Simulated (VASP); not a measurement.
VASP runs on SnO (litharge) share one base input (PBE GGA, plane waves, VASP's PBE PAW potentials (set 64)) and change the settings named in each case.

INCAR:
```
SYSTEM=SnO
PREC=Accurate; ENCUT=520; LREAL=.FALSE.
LASPH=.TRUE.
EDIFF=1E-6; NELM=100; ALGO=Normal
LMAXMIX=4
ISMEAR=0; SIGMA=0.05
GGA=PE
ISIF=2
LWAVE=.FALSE.; LCHARG=.FALSE.
```

**POSCAR**
```
SnO
1.0
  3.8949140000   0.0000000000   0.0000000000
  0.0000000000   3.8188920000   0.0000000000
  0.0000000000   0.0000000000   4.7291480000
Sn O
2 2
Direct
  0.5000000000   0.0000000000   0.7620000000
  0.0000000000   0.5000000000   0.2380000000
  0.5000000000   0.5000000000   0.0000000000
  0.0076060000   0.0000000000   0.0000000000
```

File KPOINTS:
```
kpoints
0
G
5 5 4
```

POTCAR, in this order: Sn_d O (PBE.64 set). Program: vasp_std.

```csv
change,E(σ→0) (eV/atom),largest force (eV/Å),irreducible k-points
base run,-5.6670,0.545,33
"KGAMMA = .TRUE., KSPACING = 0.35, KPOINTS file removed",-5.6670,0.545,33
"KGAMMA = .TRUE., KSPACING = 0.8, KPOINTS file removed",-5.6710,0.601,8
"KGAMMA = .FALSE., KSPACING = 0.6, KPOINTS file removed",-5.6729,0.621,10
"KGAMMA = .TRUE., KSPACING = 0.3, KPOINTS file removed",?,?,64
```

Question: Complete the blanks.

Answer: 
- KGAMMA = .TRUE., KSPACING = 0.3, KPOINTS file removed, E(σ→0) (eV/atom): -5.6675
- KGAMMA = .TRUE., KSPACING = 0.3, KPOINTS file removed, largest force (eV/Å): 0.544

Unless said otherwise, spin-orbit coupling is left out, though it shifts the bands of the heavy elements here.

Left out are runs that ran out of time, are held back, or changed the cell or the kind of run, fixed moments of cells without a moment, rows past the twelfth, gaps on odd meshes, pressures of charged cells and columns that move by less than the noise.

The compound is SnO in a distorted litharge structure: the tetragonal cell is strained so that a and b differ, and one O atom is moved off its site. The cell was not relaxed at this level, forces remain on its atoms.
